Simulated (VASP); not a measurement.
A periodic (110) film of Si (diamond) under biaxial in-plane strain, normal axis and ions relaxed with LDA. Gaps from mBJ in VASP (PAW), over mesh and path in the film cell's folded zone.

```csv
strain (%),gap (eV)
-1,1.027
+0,1.159
```

Question: Take the slope on the side of compression and predict the gap at -2 %.

Answer: The slope is 0.132 eV per cent, which gives 1.159 + (0.132)(-2) = 0.89 eV. The run gave 0.83 eV, -0.06 eV from the line, so the dependence isn't linear over this range.

The compound is Si in the diamond structure.
